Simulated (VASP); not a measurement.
Level of theory: PBE GGA, VASP's PBE PAW potentials (set 64) (plane waves; VASP 6.6.1).

VASP ran on this input.

### INCAR
```
ALGO  =  Normal
EDIFF  =  1E-6
ENCUT  =  300
GGA  =  PE
ISIF  =  2
ISMEAR  =  -1
LASPH  =  .True.
LCHARG  =  .False.
LMAXMIX  =  4
LREAL  =  .False.
LWAVE  =  .False.
NELM  =  100
PREC  =  Accurate
SIGMA  =  0.05
SYSTEM  =  InSe
```

### KPOINTS
```
K-points
0
G
  5 5 1
```

File POSCAR:
```
InSe
3.9331690
  1.0000000000   0.0000000000   0.0000000000
 -0.5000001271   0.8660253348   0.0000000000
  0.0000000000   0.0000000000   4.3121238879
In Se
4 4
Cart
 -0.0000005847   0.5773505119   1.4242945202
  0.5000004576   0.2886748229   2.8878293677
  0.5000004576   0.2886748229   3.5803564641
 -0.0000005847   0.5773505119   0.7317674238
 -0.0000005847   0.5773505119   2.5757178407
  0.5000004576   0.2886748229   1.7364060472
  0.5000004576   0.2886748229   0.4196558968
 -0.0000005847   0.5773505119   3.8924679911
```

POTCAR, in this order: In_d Se (PBE.64 set). Program: vasp_std.

The run wrote:

**OSZICAR**
```
       N       E                     dE             d eps       ncg     rms          rms(c)
DAV:   1     0.641888044301E+03    0.64189E+03   -0.25742E+04   458   0.131E+03
DAV:   2     0.561535394199E+02   -0.58573E+03   -0.57361E+03   473   0.381E+02
DAV:   3    -0.245507099167E+02   -0.80704E+02   -0.78106E+02   538   0.168E+02
DAV:   4    -0.286002398400E+02   -0.40495E+01   -0.40289E+01   516   0.382E+01
DAV:   5    -0.287604047257E+02   -0.16016E+00   -0.16009E+00   607   0.681E+00    0.109E+01
DAV:   6    -0.278937650635E+02    0.86664E+00   -0.16394E+00   596   0.160E+01    0.648E+00
DAV:   7    -0.278539390475E+02    0.39826E-01   -0.11913E+00   650   0.659E+00    0.136E+00
DAV:   8    -0.278419868706E+02    0.11952E-01   -0.13867E-01   660   0.369E+00    0.110E+00
DAV:   9    -0.278442313678E+02   -0.22445E-02   -0.19167E-02   543   0.562E-01    0.553E-01
DAV:  10    -0.278449164321E+02   -0.68506E-03   -0.21272E-03   636   0.520E-01    0.218E-01
DAV:  11    -0.278452972216E+02   -0.38079E-03   -0.90382E-04   620   0.199E-01    0.424E-02
DAV:  12    -0.278453002357E+02   -0.30142E-05   -0.70342E-05   604   0.447E-02    0.425E-02
DAV:  13    -0.278453138671E+02   -0.13631E-04   -0.64311E-05   612   0.386E-02    0.262E-02
DAV:  14    -0.278453151085E+02   -0.12415E-05   -0.11378E-05   508   0.264E-02    0.917E-03
DAV:  15    -0.278453154194E+02   -0.31088E-06   -0.96464E-07   340   0.561E-03
   1 F= -.27845315E+02 E0= -.27845296E+02  d E =-.387618E-04
```

File OUTCAR:
```
------------------------ aborting loop because EDIFF is reached ----------------------------------------
  FORCE on cell =-STRESS in cart. coord.  units (eV):
  Direction    XX          YY          ZZ          XY          YZ          ZX
  --------------------------------------------------------------------------------------
  Total        9.3169967      9.3169952      8.4356441     -0.0000014     -0.0000000      0.0000000
  in kB       65.6956896     65.6956791     59.4811259     -0.0000096     -0.0000000      0.0000000
  external PRESSURE =      63.6241649 kB  Pullay stress =       0.0000000 kB
  volume of cell :      227.22
      direct lattice vectors                 reciprocal lattice vectors
     3.933169000  0.000000000  0.000000000     0.254247911  0.146790149  0.000000000
    -1.966585000  3.406224000  0.000000000     0.000000000  0.293580223  0.000000000
     0.000000000  0.000000000 16.960312000     0.000000000  0.000000000  0.058961179
 POSITION                                       TOTAL-FORCE (eV/Angst)
 -----------------------------------------------------------------------------------
     -0.00000      2.27082      5.60199        -0.000000      0.000000     -0.444285
      1.96659      1.13541     11.35832         0.000000     -0.000000      0.444285
      1.96659      1.13541     14.08215         0.000000     -0.000000     -0.444285
     -0.00000      2.27082      2.87816        -0.000000      0.000000      0.444285
     -0.00000      2.27082     10.13073         0.000000     -0.000000     -0.905740
      1.96659      1.13541      6.82958        -0.000000      0.000000      0.905740
      1.96659      1.13541      1.65058        -0.000000      0.000000     -0.905740
     -0.00000      2.27082     15.30973         0.000000     -0.000000      0.905740
 -----------------------------------------------------------------------------------
    total drift:                                0.000820     -0.000473      0.000643
  FREE ENERGIE OF THE ION-ELECTRON SYSTEM (eV)
  ---------------------------------------------------
  free  energy   TOTEN  =       -27.8453154194 eV

  energy  without entropy=      -27.8452766576  energy(sigma->0) =      -27.84529604
```
(Selected blocks of OUTCAR.)

At this cut-off the stress carries a Pulay error, which pulls relaxed volumes low.

The structure comes from a computed database's InSe entry, with the lattice scaled by 0.98. The cell was not relaxed at this level, and its volume differs by -5.9 % from that entry's.
